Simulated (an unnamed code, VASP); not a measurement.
# InS (In2S2 monolayer): VASP beside the unnamed code

Aim: how closely do two programs agree when they are given the same cell, functional and k mesh? The structure shown is the end of the unnamed-code relaxation below.

Program: the unnamed code. Level of theory: plane waves, with VASP 6.6.1 beside it; PBE. Results are calculated unless marked as measured.

## (1) The structure

The cell holds 4 atoms: 2 S and 2 In. Cell: a = 3.922 Å, b = 3.922 Å, c = 33.825 Å, α = 90.0°, β = 90.0°, γ = 120.0°. Vacuum lies along c. The height across the vacuum is the one that the program set for its solve, not the one typed.

As a file:

```cif
data_structure
_symmetry_space_group_name_H-M 'P 1'
_symmetry_Int_Tables_number 1
_cell_length_a 3.9223
_cell_length_b 3.9223
_cell_length_c 33.8251
_cell_angle_alpha 90.000
_cell_angle_beta 90.000
_cell_angle_gamma 120.000
_cell_volume 450.66
loop_
_atom_site_label
_atom_site_type_symbol
_atom_site_fract_x
_atom_site_fract_y
_atom_site_fract_z
_atom_site_occupancy
S1 S 0.33333 0.66667 0.20450 1
S2 S 0.33333 0.66667 0.35759 1
In3 In 0.00000 0.00000 0.23926 1
In4 In 0.00000 0.00000 0.32283 1
```

## (2) the unnamed code: relaxation, PBE

The unnamed code runs on its default PAW (the set named soft_2) files.

This run makes the geometry at which the two programs are then compared.

input.yaml reads:

```yaml
crystal:
  lattice:
    - [3.9, 0.0, 0.0]
    - [-1.95, 3.3774990748, 0.0]
    - [0.0, 0.0, 19.0125560965]
  atoms:
    - { symbol: S, position: [0.3333333333, 0.6666666667, 0.3681777434] }
    - { symbol: In, position: [0.0, 0.0, 0.4253125149] }
    - { symbol: In, position: [0.0, 0.0, 0.5746874851] }
    - { symbol: S, position: [0.3333333333, 0.6666666667, 0.6318222566] }
  periodic: [true, true, false]
kpoints:
  mp_grid: { grid: [9, 9, 1] }
hamiltonian:
  xc: pbe
scf:
  occupations: { method: fermi_dirac, width: 0.05 }
relax:
  f_tol: 0.01
  max_steps: 90
  cell: {}
```

The run is started by

```bash
> dft run input.yaml --threads 2 --pin off --max-ram 4096MiB --backend cpu --events-out ev --progress --plain --runs-dir out
```

Numbers of over 12 decimals in the logs are rounded to 6 here.

The log of the run:

```text
Warning: crystal.periodic: the lattice vector that does not repeat stood 0.000° off the slab's normal, 19.013 Å along it as the deck builds it. The run solves the slab on a vector along the normal, 33.825 Å long, with every atom where it was (on the deck's vector they left 14.00 Å outside them, and the widest stretch free of ions among them is 2.84 Å). A fractional position that the run reports is one of the run's ce [...]
crystal.periodic: the lattice vector that does not repeat stood 0.000° off the slab's normal, 19.013 Å along it as the deck builds it. The run solves the slab on a vector along the normal, 33.825 Å long, with every atom where it was (on the deck's vector they left 14.00 Å outside them, and the widest stretch free of ions among them is 2.84 Å). A fractional position that the run reports is one of the run's cell, which [...]
Engine: dft, x86_64-unknown-linux-gnu
Pseudopotentials: kind: paw
Pseudopotential: S, paw, valence charge 6, recommended cutoff 420 eV (normal), S.paw
Pseudopotential: In, paw, valence charge 13, recommended cutoff 420 eV (normal), In.paw
Functional definition: PBE
  parameter kappa = 0.804
  parameter beta = 0.066725
  exchange = pbe_x(kappa = kappa, mu = beta*pi^2/3)
  correlation = pbe_c(beta = beta)
Crystal: 4 atoms, lattice volume = 445.553 Å³
Basis set: ecut = 420 eV, 8777 PW (Γ), exchange–correlation on 54×54×480 points (8 copies of the dense FFT grid, shifted against one another)
Bands: 23, of which v1, the nominal top of the filled ones, is band 19 counted from 1 (18 counted from 0)
Symmetry: 12 space group operations
Space group: P-6m2 (ITA 187), of the structure as read, at distance tolerance 7.6e-5 Å
k-points: 12 of 81 (time reversal used)
Non-local potential: S, projectors of the file, l = 0: 2, l = 1: 2, l = 2: 2
Non-local potential: In, projectors of the file, l = 0: 2, l = 1: 2, l = 2: 2, l = 3: 2
PAW form: soft (Blöchl's): semilocal exchange-correlation on the pseudo side does not see the compensation charge
PAW one-centre angular grid: S, 110 points (default); XC on 64 Gauss nodes
PAW one-centre angular grid: In, 590 points (default); XC on 64 Gauss nodes
Initial density: superposition of atomic densities (neutral atoms: chi_scale 0, normalization atom), corrected by the library's trained network
Initial wavefunctions: pseudopotential atomic-orbital guess
Functional: x = pbe(κ = 0.804, μ = 0.219515), c = pbe(β = 0.066725)
SCF iter   1: F=—  HF=-13001.870418 eV  |F-HF|=—  |Δ(HF+E_count)|=         —  Δρ=1.05e-3  dr2=9.53e-3  ethr=1.77e-3  ⟨swp⟩=11.6  Hψ=1983  notcnv=0
preconditioner: auto → Resta (q_TF=auto, 1.810 Å⁻¹)  ε∞=1.6  [insulator: Δε(μ)=1.497 eV  Ē_g=13.483 eV  σ=0.050 eV  W_gap=1.00  n_scr=18 (ndim 8)  ℏωp=10.8 eV  f_vac=0.741  D(μ)=0.00/eV (n_scr^D=0)  ε∞_Penn≈1.6  vacuum switching on, ρ_ref=1.3e-2 e/Å³]
[...]
relax step   2: F+E_penalty+E_count = -13001.92970635 eV  Δ(F+E_penalty+E_count) = -5.863e-2 eV  max|allowed force component| = 3.962e-1 eV/Å  Δτ_max = 0.1223 Å  P = -0.357 N/m  Ω = 446.055 Å³  energy of the carried Pulay correction = -2.482e-5 eV  fix = [c, alpha, beta]  reactions: c +0.000 N/m  (7 SCF iters, dr2 threshold 4.00e-7 eV, accepted)
[...]
relax step   3: F+E_penalty+E_count = -13001.94315008 eV  Δ(F+E_penalty+E_count) = -1.344e-2 eV  max|allowed force component| = 8.700e-2 eV/Å  Δτ_max = 0.0249 Å  P = +0.098 N/m  Ω = 449.372 Å³  energy of the carried Pulay correction = -1.882e-4 eV  fix = [c, alpha, beta]  reactions: c +0.000 N/m  (6 SCF iters, dr2 threshold 4.00e-7 eV, accepted)
[...]
relax step   4: F+E_penalty+E_count = -13001.94421220 eV  Δ(F+E_penalty+E_count) = -1.062e-3 eV  max|allowed force component| = 1.144e-2 eV/Å  Δτ_max = 0.0162 Å  P = +0.066 N/m  Ω = 450.223 Å³  energy of the carried Pulay correction = -2.299e-4 eV  fix = [c, alpha, beta]  reactions: c +0.000 N/m  (5 SCF iters, dr2 threshold 4.00e-7 eV, accepted)
[...]
relax step   5: F+E_penalty+E_count = -13001.94424045 eV  Δ(F+E_penalty+E_count) = -2.825e-5 eV  max|allowed force component| = 7.195e-4 eV/Å  Δτ_max = 0.0017 Å  P = +0.004 N/m  Ω = 450.658 Å³  energy of the carried Pulay correction = -2.512e-4 eV  fix = [c, alpha, beta]  reactions: c +0.000 N/m  (5 SCF iters, dr2 threshold 8.18e-9 eV, accepted)
[...]
relax step   6: F+E_penalty+E_count = -13001.94446556 eV  Δ(F+E_penalty+E_count) = -2.251e-4 eV  max|allowed force component| = 6.757e-4 eV/Å  Δτ_max = 0.0000 Å  P = +0.002 N/m  Ω = 450.658 Å³  fix = [c, alpha, beta]  reactions: c +0.000 N/m  stress off target by 2.02e-3 N/m on what of the cell is left free  SCF on the basis re-selected at this cell (its energy is not comparable with the rows above)  (6 SCF iters)
basis re-selected at this cell: Δ(F+E_penalty+E_count) = -2.251e-4 eV, ΔP = -0.002 N/m vs the last step (what re-selecting the basis moved, of the pressure what is left beyond the Pulay correction that the steps carried, after the strain that the cell walked since its last selection, with what the two solves' SCF thresholds leave and, on support functions, any second-order correction that the steps lacked; it is no m [...]
SCF converged after 6 iterations
Free energy (F): -13001.944466 eV
Harris-Foulkes:  -13001.944466 eV  (|F-HF|=4.51e-10)
Internal energy: -13001.944466 eV  (E = F + TS)
E sigma→0 (E₀):  -13001.944466 eV
Entropy (-TS):   -0.000000 eV (-0.000 meV/atom)
Fermi energy:    -5.454561 eV
--- Per-component energies (eV) ---
  E_band       = -595.565112
  E_kinetic    = 696.802890
  E_local      = -63919.065381  (includes V_loc(G=0)·N_el)
  E_nonlocal   = 792.245366
  E_hartree    = 31412.026850
  E_xc         = -622.934712
  E_vxc        = -370.933951  (∫ρ·V_xc dr)
  E_paw        = -9511.778827  (= ΣΔE_a)
  E_vpaw       = -618.667798  (= ΣTr[D̂ρ^β])
  E_aug_tail   = 0.000055  (compensation charges beyond the density's cutoff)
  E_ewald      = 28150.759293
  E_smearing   = -0.000000  (= −TS)
  E_closure    = -0.000000  (closes the sum)
  Σ components = -13001.944466   (vs F -13001.944466, Δ=0.00e0)
--- Forces (eV/Å), atoms counted from 1 ---
  atom   1  S      0.00000000     0.00000000    -0.00067570
  atom   2  In     0.00000000    -0.00000000     0.00016572
  atom   3  In     0.00000000    -0.00000000    -0.00016572
  atom   4  S      0.00000000     0.00000000     0.00067570
  max |Σ_I F_I| component: 1.85e-17 eV/Å
--- 2D stress c σ (N/m, compression-positive) ---
        0.002017       0.000000       0.000000
        0.000000       0.002017       0.000000
        0.000000       0.000000       0.000000
  P = ½ c Tr σ = 0.0020 N/m
--- Relaxed structure (5 steps of the walk, 5 accepted, 1 SCFs on fresh bases) ---
  F+E_penalty+E_count = -13001.94446556 eV   max|allowed force component| = 6.757e-4 eV/Å   (the final SCF, on the basis selected at the relaxed cell)
  cell:  # Å, volume = 450.6576 Å³
    - [3.922278, 0.0, 0.0]
    - [-1.961139, 3.396793, 0.0]
    - [0.0, 0.0, 33.825112]
  atoms:
    - { symbol: S, position: [0.333333, 0.666667, 0.204498] }
    - { symbol: In, position: [0.0, -3.700743415524894e-17, 0.239257] }
    - { symbol: In, position: [0.0, -3.700743415524894e-17, 0.322827] }
    - { symbol: S, position: [0.333333, 0.666667, 0.357586] }
```

Elapsed: 26 s, on 2 threads of Intel Xeon Platinum 8559C (Emerald Rapids), shared host; peak memory 0.64 GiB.

## (3) VASP: single point, PBE

The same cell, functional, mesh and smearing now go to VASP, with its own data sets.

Lines of VASP's logs that name or quote its potential files are left out.

INCAR reads:

```
SYSTEM = InS
PREC = Accurate
ENCUT = 400
EDIFF = 1E-06
NELM = 120
ISMEAR = -1
SIGMA = 0.05
LREAL = .FALSE.
ALGO = Normal
GGA = PE
NBANDS = 25
LORBIT = 11
LWAVE = .FALSE.
LCHARG = .FALSE.
ISIF = 2
LDIPOL = .TRUE.
IDIPOL = 3
DIPOL = 0.5 0.5 0.281
LVHAR = .TRUE.
LASPH = .TRUE.
GGA_COMPAT = .FALSE.
EFERMI = MIDGAP
NELMDL = -8
```

POSCAR reads:

```
InS
1.0
    3.9222784409      0.0000000000      0.0000000000
   -1.9611392204      3.3967927705      0.0000000000
    0.0000000000      0.0000000000     33.8251121935
S In
2 2
Direct
    0.3333333333      0.6666666667      0.2044977783
    0.3333333333      0.6666666667      0.3575862729
    0.0000000000      0.0000000000      0.2392570068
    0.0000000000      0.0000000000      0.3228270445
```

KPOINTS reads:

```
Automatic mesh
0
Gamma
9 9 1
0 0 0
```

PAW data sets: S and In_d (PBE family, release 64).

The run is started by

```bash
> mpirun -np 1 vasp_std
```

The log of the run:

```text
[banner, memory and clock lines left out]
running    1 mpi-ranks, on    1 nodes
 distrk:  each k-point on    1 cores,    1 groups
 distr:  one band on    1 cores,    1 groups

 POSCAR found type information on POSCAR S In
 POSCAR found :  2 types and       4 ions
 LDA part: xc-table for (Slater+PW92), standard interpolation
 POSCAR, INCAR and KPOINTS ok, starting setup
 FFT: planning ... GRIDC
 FFT: planning ... GRID_SOFT
 FFT: planning ... GRID
 WAVECAR not read
 entering main loop
       N       E                     dE             d eps       ncg     rms          rms(c)
DAV:   1     0.276468210438E+03    0.27647E+03   -0.13520E+04   696   0.962E+02
DAV:   2     0.175282467230E+02   -0.25894E+03   -0.25520E+03   715   0.273E+02
DAV:   3    -0.154374881026E+02   -0.32966E+02   -0.32763E+02   814   0.118E+02
DAV:   4    -0.162713776483E+02   -0.83389E+00   -0.83236E+00   742   0.242E+01
DAV:   5    -0.163064666444E+02   -0.35089E-01   -0.35083E-01   927   0.425E+00
DAV:   6    -0.163073691547E+02   -0.90251E-03   -0.90249E-03   886   0.611E-01
DAV:   7    -0.163073886405E+02   -0.19486E-04   -0.19486E-04   960   0.922E-02
DAV:   8    -0.163073892609E+02   -0.62032E-06   -0.61978E-06   846   0.162E-02    0.884E+00
DAV:   9    -0.154763623132E+02    0.83103E+00   -0.20229E+00   808   0.214E+01    0.603E+00
DAV:  10    -0.154895011236E+02   -0.13139E-01   -0.82299E-01   849   0.569E+00    0.164E+00
DAV:  11    -0.154770249226E+02    0.12476E-01   -0.98518E-02   908   0.342E+00    0.122E+00
DAV:  12    -0.154782149537E+02   -0.11900E-02   -0.12824E-02   756   0.729E-01    0.318E-01
DAV:  13    -0.154780931131E+02    0.12184E-03   -0.12375E-03   966   0.282E-01    0.205E-01
DAV:  14    -0.154783091846E+02   -0.21607E-03   -0.37293E-04   758   0.158E-01    0.409E-02
[...]
DAV:  19    -0.154785480967E+02   -0.82077E-04   -0.73726E-06   565   0.710E-03    0.895E-03
DAV:  20    -0.154785560626E+02   -0.79659E-05   -0.18034E-07   575   0.281E-03    0.676E-03
DAV:  21    -0.154785705071E+02   -0.14445E-04   -0.70347E-07   515   0.272E-03    0.198E-03
DAV:  22    -0.154785742995E+02   -0.37923E-05   -0.10172E-07   542   0.200E-03    0.112E-03
DAV:  23    -0.154785775486E+02   -0.32492E-05   -0.60449E-08   473   0.132E-03    0.616E-04
DAV:  24    -0.154785805305E+02   -0.29819E-05   -0.52935E-08   480   0.105E-03    0.617E-04
DAV:  25    -0.154785824892E+02   -0.19587E-05   -0.53793E-08   469   0.935E-04    0.329E-04
DAV:  26    -0.154785831494E+02   -0.66017E-06   -0.14367E-08   460   0.598E-04
   1 F= -.15478583E+02 E0= -.15478583E+02  d E =-.105783E-07
```

OUTCAR, selected parts (step 3):

```text
ion  position               nearest neighbor table
   1  0.333  0.667  0.204-   3 2.55   3 2.55   3 2.55
   2  0.333  0.667  0.358-   4 2.55   4 2.55   4 2.55
   3  0.000  0.000  0.239-   1 2.55   1 2.55   1 2.55   4 2.83
   4  0.000  0.000  0.323-   2 2.55   2 2.55   2 2.55   3 2.83

  LATTYP: Found a hexagonal cell.
 ALAT       =     3.9222784409
 C/A-ratio  =     8.6238426729

 Subroutine GETGRP returns: Found 12 space group operations
 (whereof  6 operations were pure point group operations)

The static configuration has the point symmetry C_3v.
 The point group associated with its full space group is D_3h.

 Found     12 irreducible k-points:

   k-points           NKPTS =     12   k-points in BZ     NKDIM =     12   number of bands    NBANDS=     25

   dimension x,y,z NGX =    28 NGY =   28 NGZ =  224
   dimension x,y,z NGXF=    56 NGYF=   56 NGZF=  448

   ENCUT  =  400.0 eV  29.40 Ry    5.42 a.u.   6.40  6.40 55.16*2*pi/ulx,y,z

   NELECT =      38.0000    total number of electrons

 k-points in reciprocal lattice and weights: Automatic mesh
   0.00000000  0.00000000  0.00000000       0.012
   0.11111111 -0.00000000  0.00000000       0.074
   0.22222222 -0.00000000  0.00000000       0.074
   0.33333333  0.00000000  0.00000000       0.074
   0.44444444 -0.00000000  0.00000000       0.074
   0.11111111  0.11111111  0.00000000       0.074
   0.22222222  0.11111111  0.00000000       0.148
   0.33333333  0.11111111  0.00000000       0.148
   0.44444444  0.11111111  0.00000000       0.074
   0.22222222  0.22222222  0.00000000       0.074
   0.33333333  0.22222222  0.00000000       0.148
   0.33333333  0.33333333  0.00000000       0.025

 dipolmoment           0.000000      0.000000      0.000005 electrons x Angstroem

 average (electrostatic) potential at core
       1 -94.5265       2 -94.5265       3-104.3342       4-104.3342

 E-fermi :  -3.0236

 k-point     1 :       0.0000    0.0000    0.0000
  band No.  band energies     occupation
    ...
     15      -4.7543      2.00000
     16      -4.7543      2.00000
     17      -4.6941      2.00000
     18      -4.6941      2.00000
     19      -4.0052      2.00000
     20      -2.2616      0.00000
     21      -0.8370      0.00000
     22       1.5289      0.00000
     23       1.5289      0.00000
     24       2.0316      0.00000
    ...

 k-point     2 :       0.1111   -0.0000    0.0000
  band No.  band energies     occupation
    ...
     15      -5.3202      2.00000
     16      -5.2107      2.00000
     17      -4.8867      2.00000
     18      -4.8123      2.00000
     19      -3.9399      2.00000
     20      -1.7642      0.00000
     21      -0.3189      0.00000
     22       0.8875      0.00000
     23       1.6398      0.00000
     24       2.0006      0.00000
    ...

 k-point     3 :       0.2222   -0.0000    0.0000
  band No.  band energies     occupation
    ...
     15      -6.2240      2.00000
     16      -5.7329      2.00000
     17      -5.1940      2.00000
     18      -5.0885      2.00000
     19      -3.9452      2.00000
     20      -1.1638      0.00000
     21      -0.5022      0.00000
     22       0.9670      0.00000
     23       1.3179      0.00000
     24       1.7995      0.00000
    ...

  Total       -0.0600265     -0.0600265     -0.0335748     -0.0000000      0.0000000     -0.0000000
  in kB       -0.2134062     -0.2134062     -0.1193651     -0.0000000      0.0000000     -0.0000000
  external PRESSURE =      -0.1820592 kB  Pullay stress =       0.0000000 kB

  energy-cutoff  :      400.00
  volume of cell :      450.66
      direct lattice vectors                 reciprocal lattice vectors
     3.922278441  0.000000000  0.000000000     0.254953853  0.147197676  0.000000000
    -1.961139220  3.396792770  0.000000000     0.000000000  0.294395351  0.000000000
     0.000000000  0.000000000 33.825112193     0.000000000  0.000000000  0.029563834

 POSITION                                       TOTAL-FORCE (eV/Angst)
 -----------------------------------------------------------------------------------
     -0.00000      2.26453      6.91716        -0.000000     -0.000000     -0.005436
     -0.00000      2.26453     12.09540        -0.000000      0.000000      0.005436
      0.00000      0.00000      8.09290         0.000000      0.000000      0.005473
      0.00000      0.00000     10.91966         0.000000      0.000000     -0.005473
 -----------------------------------------------------------------------------------
    total drift:                                0.000000      0.000000      0.000023

  FREE ENERGIE OF THE ION-ELECTRON SYSTEM (eV)
  ---------------------------------------------------
  free  energy   TOTEN  =       -15.4785831494 eV

  energy  without entropy=      -15.4785831388  energy(sigma->0) =      -15.47858314

 vacuum level on the upper side and lower side of the slab         2.412         2.412

 total charge
# of ion       s       p       d       tot
------------------------------------------
    1        1.351   2.342   0.000   3.693
    2        1.351   2.342   0.000   3.693
    3        0.839   0.652   9.893  11.385
    4        0.839   0.652   9.893  11.385
--------------------------------------------------
tot          4.380   5.989  19.787  30.156

[... 3 further parts left out ...]
```

## (4) Differences

Known differences besides the potentials themselves: the unnamed code cuts the interaction across the vacuum, VASP repeats the sheet with a dipole correction (LDIPOL); the cutoff is 420 eV in the unnamed code and 400 eV in VASP. Total energies have different zeros and are not compared.

Compared:

```
              quantity  unnamed  VASP  difference
gap on the k mesh (eV)   1.651  1.660      -0.010
```

The largest component of a force difference here is 5 meV/Å. A gap on the mesh is an upper bound, since the band edges may lie between its points. Where the cell holds vacuum, a pressure given here is an average over it and none of the material.

## (5) Results

| Item | Value |
| --- | --- |
| difference in gap on the k mesh (single point, PBE) | -0.0098 eV |

**Reading.** The difference in gap on the k mesh is -0.0098 eV (single point, PBE), within the 0.08 eV picked in this series as the mark of a large difference. How closely two codes agree says nothing of how well the functional describes the real material.

[Lines on the potential files, build, host, timing and source positions are cut from VASP's logs without a mark.]

[Logs are printed without paths, hosts, clocks, repeated set-up lines and the standing remarks that a program may print on its own settings, such as how far it seeks lower states.]

[Hosts, paths, dates, database ids (printed as entryN), source tags and the programs' standing remarks are cut or masked in the printed files.]

[VASP runs that did not converge can be left out without a line of their own.]
